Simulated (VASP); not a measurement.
# Cs3TeI (antiperovskite type (invented)) (R-3m) in VASP: single point with PBEsol

Aim: the single point of Cs3TeI (antiperovskite type (invented)) with PBEsol.

Program: VASP 6.6.1. These are calculated values, not measurements. Logs are shortened: lines on timing, memory, paths and dates and some standing lists are left out, and cuts for length are marked.

### Step 1. The cell of the first run

It takes space group R-3m (No. 166, trigonal). The conventional cell has a = 10.172 Å, b = 10.172 Å, c = 12.272 Å, α = 90.00°, β = 90.00°, γ = 120.00°. Te (site symmetry -3m) has 6 Cs at 3.58 Å within 4.7 Å. Within 4.7 Å of Cs (site symmetry 2/m) lie 2 Te at 3.58 Å.

### Step 2. Single point, PBEsol (strain trig of -0.005)

The input, INCAR:

```
SYSTEM = Cs3TeI
  ALGO = Normal
  EDIFF = 1E-6
  ENCUT = 520
  GGA = PS
  ISIF = 2
  ISMEAR = 0
  LASPH = .True.
  LCHARG = .False.
  LREAL = .False.
  LWAVE = .False.
  NBANDS = 28
  NELM = 100
  PREC = Accurate
  SIGMA = 0.01
```

The input, KPOINTS:

```
k-points
0
Gamma
  4 4 4
  0 0 0
```

The input, POSCAR:

```
Cs3TeI
1.0
    7.1567325760     -0.0357836629     -0.0357836629
   -0.0357836629      7.1567325760     -0.0357836629
   -0.0357836629     -0.0357836629      7.1567325760
I Te Cs
1 1 3
Direct
    0.0000000000      0.0000000000      0.0000000000
    0.5000000000      0.5000000000      0.5000000000
    0.5000000000      0.5000000000      0.0000000000
    0.5000000000      0.0000000000      0.5000000000
    0.0000000000      0.5000000000      0.5000000000
```

Potentials or basis: VASP PAW PBE potentials, release 64 (I, Te, Cs_sv).

Run with:

```console
$ cat potpaw_PBE.64/I/POTCAR potpaw_PBE.64/Te/POTCAR potpaw_PBE.64/Cs_sv/POTCAR > POTCAR
$ mpirun -np 1 vasp_std > vasp.out
```

OUTCAR:

```text
SYSTEM = Cs3TeI
   EDIFF = 1E-6
   ENCUT = 520
   GGA = PS
   ISIF = 2
   ISMEAR = 0
   LASPH = .True.
   LREAL = .False.
   NELM = 100
   PREC = Accurate

 ion  position               nearest neighbor table
   1  0.000  0.000  0.000-
   2  0.500  0.500  0.500-
   3  0.500  0.500  0.000-
   4  0.500  0.000  0.500-
   5  0.000  0.500  0.500-

  LATTYP: Found a trigonal (rhomboedric) cell.
 ALAT       =     7.1569114921
 COS(alpha) =    -0.0099745013

  Lattice vectors:

 A1 = (   7.1567325760,  -0.0357836629,  -0.0357836629)
 A2 = (  -0.0357836629,   7.1567325760,  -0.0357836629)
 A3 = (  -0.0357836629,  -0.0357836629,   7.1567325760)

Analysis of symmetry for initial positions (statically):
=====================================================================
 Subroutine PRICEL returns:
 Original cell was already a primitive cell.

 Routine SETGRP: Setting up the symmetry group for a
 trigonal (rhombohedral) supercell.

 Subroutine GETGRP returns: Found 12 space group operations
 (whereof 12 operations were pure point group operations)
 out of a pool of 12 trial point group operations.

The static configuration has the point symmetry D_3d.

Analysis of symmetry for dynamics (positions and initial velocities):
=====================================================================
 Subroutine PRICEL returns:
 Original cell was already a primitive cell.

 Routine SETGRP: Setting up the symmetry group for a
 trigonal (rhombohedral) supercell.

 Subroutine GETGRP returns: Found 12 space group operations
 (whereof 12 operations were pure point group operations)
 out of a pool of 12 trial point group operations.

The dynamic configuration has the point symmetry D_3d.

 Subroutine INISYM returns: Found 12 space group operations
 (whereof 12 operations are pure point group operations),
 and found     1 'primitive' translations

----------------------------------------------------------------------------------------

                                     Primitive cell

  volume of cell :     366.5318

  direct lattice vectors                    reciprocal lattice vectors
     7.156732576 -0.035783663 -0.035783663     0.139735591  0.000702189  0.000702189
    -0.035783663  7.156732576 -0.035783663     0.000702189  0.139735591  0.000702189
    -0.035783663 -0.035783663  7.156732576     0.000702189  0.000702189  0.139735591

  length of vectors
     7.156911492  7.156911492  7.156911492     0.139739119  0.139739119  0.139739119

  position of ions in fractional coordinates (direct lattice)
     0.000000000  0.000000000  0.000000000
     0.500000000  0.500000000  0.500000000
     0.500000000  0.500000000  0.000000000
     0.500000000  0.000000000  0.500000000
     0.000000000  0.500000000  0.500000000

  ion indices of the primitive-cell ions
   primitive index   ion index
                 1           1
                 2           2
                 3           3
                 4           4
                 5           5

----------------------------------------------------------------------------------------

 KPOINTS: k-points

Automatic generation of k-mesh.
 Grid dimensions read from file:
 generate k-points for:    4    4    4

 Generating k-lattice:

  Cartesian coordinates                     Fractional coordinates (reciprocal lattice)
     0.034933898  0.000175547  0.000175547     0.250000000  0.000000000  0.000000000
     0.000175547  0.034933898  0.000175547     0.000000000  0.250000000  0.000000000
     0.000175547  0.000175547  0.034933898     0.000000000  0.000000000  0.250000000

  Length of vectors
     0.034934780  0.034934780  0.034934780

  Shift w.r.t. Gamma in fractional coordinates (k-lattice)
     0.000000000  0.000000000  0.000000000

 Subroutine IBZKPT returns following result:
 ===========================================

 Found     13 irreducible k-points:

 Following reciprocal coordinates:
            Coordinates               Weight
  0.000000  0.000000  0.000000      1.000000
  0.250000  0.000000  0.000000      6.000000
  0.500000  0.000000  0.000000      3.000000
  0.250000  0.250000  0.000000      6.000000
  0.500000  0.250000  0.000000     12.000000
 -0.250000  0.250000  0.000000      6.000000
  0.500000  0.500000  0.000000      3.000000
  0.250000  0.250000  0.250000      2.000000
  0.500000  0.250000  0.250000      6.000000
 -0.250000  0.250000  0.250000      6.000000
  0.500000  0.500000  0.250000      6.000000
 -0.250000  0.500000  0.250000      6.000000
  0.500000  0.500000  0.500000      1.000000
   k-points           NKPTS =     13   k-points in BZ     NKDIM =     13   number of bands    NBANDS=     28
   number of dos      NEDOS =    301   number of ions     NIONS =      5
   total plane-waves  NPLWV = 157464
   dimension x,y,z NGX =    54 NGY =   54 NGZ =   54
   dimension x,y,z NGXF=   108 NGYF=  108 NGZF=  108
   ions per type =               1   1   3
   NGX,Y,Z   is equivalent  to a cutoff of  12.54, 12.54, 12.54 a.u.
   NGXF,Y,Z  is equivalent  to a cutoff of  25.09, 25.09, 25.09 a.u.
 SYSTEM =  Cs3TeI
   PREC   = accura    normal or accurate (medium, high low for compatibility)
   ISTART =      0    job   : 0-new  1-cont  2-samecut
   ICHARG =      2    charge: 1-file 2-atom 10-const
   ISPIN  =      1    spin polarized calculation?
   LNONCOLLINEAR =      F non collinear calculations
   LSORBIT =      F    spin-orbit coupling
   LASPH  =      T    aspherical Exc in radial PAW
   ENCUT  =  520.0 eV  38.22 Ry    6.18 a.u.  13.31 13.31 13.31*2*pi/ulx,y,z
   NELM   =    100;   NELMIN=  2; NELMDL= -5     # of ELM steps
   EDIFF  = 0.1E-05   stopping-criterion for ELM
   LREAL  =      F    real-space projection
   EDIFFG = 0.1E-04   stopping-criterion for IOM
   NSW    =      0    number of steps for IOM
   IBRION =     -1    ionic relax: 0-MD 1-quasi-New 2-CG
   NFREE  =      0    steps in history (QN), initial steepest desc. (CG)
   ISIF   =      2    stress and relaxation
   ISYM   =      2    0-nonsym 1-usesym 2-fastsym
   POTIM  = 0.5000    time-step for ionic-motion
   TEBEG  =    0.0;   TEEND  =   0.0 temperature during run
   PSTRESS=    0.0 pullay stress
   NELECT =      40.0000    total number of electrons
   NUPDOWN=      -1.0000    fix difference up-down
   EMIN   =  10.00;   EMAX   =-10.00  energy-range for DOS
   EFERMI =   0.00;   METHOD = LEGACY
   ISMEAR =     0;   SIGMA  =   0.01  broadening in eV -4-tet -1-fermi 0-gaus
   EFERMI_NEDOS =   21; number of points for ismear=-14 and -15
   IALGO  =     38    algorithm
   IMIX   =      4    mixing-type and parameters
     AMIX     =   0.40;   BMIX     =  1.00
     AMIX_MAG =   1.60;   BMIX_MAG =  1.00
  volume/ion in A,a.u.               =      73.31       494.70
  Fermi-wavevector in a.u.,A,eV,Ry     =   0.782332  1.478393  8.327349  0.612043
  Thomas-Fermi vector in A             =   1.886033
   LORBIT       =      0    0 simple, 1 ext, 2 COOP (PROOUT), +10 PAW based schemes
   GGA     = PS    functional components
   LHFCALC =     F    Hartree Fock is set to
   AEXX    =    0.0000 exact exchange contribution
   IVDW    =     0    specifies the selected vdW correction
   LEPSILON=     F    determine dielectric tensor
   LRPA    =     F    only Hartree local field effects (RPA)
 non-spin polarized calculation
 Gauss-broadening in eV      SIGMA  =   0.01
  energy-cutoff  :      520.00
  volume of cell :      366.53
 maximum number of plane-waves:      9892
 NGX is ok and might be reduce to    54
   NGX = 27   NGY = 27   NGZ = 27

 number of electron      39.9999994 magnetization

 Free energy of the ion-electron system (eV)
  ---------------------------------------------------
  ext. energy  EPLUGINS =         0.00000000
  ---------------------------------------------------
  free energy    TOTEN  =       -13.21165939 eV

  energy without entropy =      -13.21165939  energy(sigma->0) =      -13.21165939

 E-fermi :   0.2204     XC(G=0):  -6.0437

 val. band max:        0.1636508915   @ k =   0.0000   0.0000   0.0000
 cond. band min:       1.4335244708   @ k =   0.0000   0.0000   0.0000
 fundamental gap:      1.2698735793
 Fermi energy:         0.2204265891

 k-point     1 :       0.0000    0.0000    0.0000
  band No.  band energies     occupation
      1     -21.8708      2.00000
      2     -21.8501      2.00000
      3     -21.8501      2.00000
      4     -11.3787      2.00000
      5      -8.8293      2.00000
      6      -8.8293      2.00000
[... 20 lines left out ...]
     27       4.9525      0.00000
     28       4.9525      0.00000

 k-point     2 :       0.2500    0.0000    0.0000
  band No.  band energies     occupation
      1     -21.8682      2.00000
      2     -21.8527      2.00000
      3     -21.8501      2.00000
      4     -11.3790      2.00000
      5      -9.1916      2.00000
      6      -8.8126      2.00000
[... 20 lines left out ...]
     27       4.6574      0.00000
     28       4.7136      0.00000

 k-point     3 :       0.5000    0.0000    0.0000
  band No.  band energies     occupation
      1     -21.8639      2.00000
      2     -21.8568      2.00000
      3     -21.8501      2.00000
      4     -11.3793      2.00000
      5      -9.3520      2.00000
      6      -8.7896      2.00000
[... 20 lines left out ...]
     27       4.2995      0.00000
     28       4.3510      0.00000

 k-point     4 :       0.2500    0.2500    0.0000
  band No.  band energies     occupation
      1     -21.8657      2.00000
      2     -21.8537      2.00000
      3     -21.8515      2.00000
      4     -11.3791      2.00000
      5      -9.3776      2.00000
      6      -8.7915      2.00000
[... 237 lines left out ...]
     27       4.2864      0.00000
     28       4.3200      0.00000

 k-point    12 :      -0.2500    0.5000    0.2500
  band No.  band energies     occupation
      1     -21.8606      2.00000
      2     -21.8569      2.00000
      3     -21.8532      2.00000
      4     -11.3785      2.00000
      5      -9.6313      2.00000
      6      -8.8034      2.00000
[... 20 lines left out ...]
     27       4.0809      0.00000
     28       4.2613      0.00000

 k-point    13 :       0.5000    0.5000    0.5000
  band No.  band energies     occupation
      1     -21.8572      2.00000
      2     -21.8572      2.00000
      3     -21.8560      2.00000
      4     -11.3772      2.00000
      5      -9.8210      2.00000
      6      -8.8250      2.00000
[... 20 lines left out ...]
     27       4.4057      0.00000
     28       4.4176      0.00000

------------------------ aborting loop because EDIFF is reached ----------------------------------------

  FORCE on cell =-STRESS in cart. coord.  units (eV):
  Direction    XX          YY          ZZ          XY          YZ          ZX
  --------------------------------------------------------------------------------------
  -------------------------------------------------------------------------------------
  Total        0.0760559      0.0760559      0.0760559      0.0236989      0.0236989      0.0236989
  in kB        0.3324540      0.3324540      0.3324540      0.1035923      0.1035923      0.1035923
  external PRESSURE =       0.3324540 kB  Pullay stress =       0.0000000 kB

 VOLUME and BASIS-vectors are now :
 -----------------------------------------------------------------------------
  energy-cutoff  :      520.00
  volume of cell :      366.53
      direct lattice vectors                 reciprocal lattice vectors
     7.156732576 -0.035783663 -0.035783663     0.139735591  0.000702189  0.000702189
    -0.035783663  7.156732576 -0.035783663     0.000702189  0.139735591  0.000702189
    -0.035783663 -0.035783663  7.156732576     0.000702189  0.000702189  0.139735591

 POSITION                                       TOTAL-FORCE (eV/Angst)
 -----------------------------------------------------------------------------------
      0.00000      0.00000      0.00000        -0.000000      0.000000      0.000000
      3.54258      3.54258      3.54258         0.000000      0.000000      0.000000
      3.56047      3.56047     -0.03578        -0.000000      0.000000     -0.000000
      3.56047     -0.03578      3.56047         0.000000     -0.000000      0.000000
     -0.03578      3.56047      3.56047         0.000000     -0.000000     -0.000000
 -----------------------------------------------------------------------------------
    total drift:                                0.000000      0.000000      0.000000

  FREE ENERGIE OF THE ION-ELECTRON SYSTEM (eV)
  ---------------------------------------------------
  free  energy   TOTEN  =       -13.2116593943 eV

  energy  without entropy=      -13.2116593943  energy(sigma->0) =      -13.21165939
```

Run time: 4.9 min. Hardware: 1 thread of Intel Xeon Platinum 8259CL at 2.50GHz (Skylake/Cascade Lake), shared host; peak memory 0.48 GiB.

What came out:

```
Free energy            : -13.2117 eV
Pressure               : 0.0 GPa
Band gap on the k mesh : 1.27 eV, direct
```

Levels at points of the mesh, in eV from the valence-band top:
```csv
k point,band 18,band 19,band 20,band 21,band 22,band 23
"(0.00, 0.00, 0.00)",0.00,0.00,0.00,1.27,2.66,2.66
"(0.50, 0.00, 0.00)",-0.93,-0.11,-0.10,2.35,2.54,3.08
"(0.50, 0.50, 0.00)",-0.99,-0.97,-0.20,3.01,3.13,3.35
"(0.50, 0.50, 0.50)",-1.10,-1.10,-1.08,2.90,3.19,3.19
```

Caveat: the cell differs from its parent crystal (strain trig of -0.005); the PAW data sets were made with another functional, which shifts forces and pressure a little; spin-orbit coupling is left out, which moves the levels of the heavy elements. A k mesh can miss the band edges.
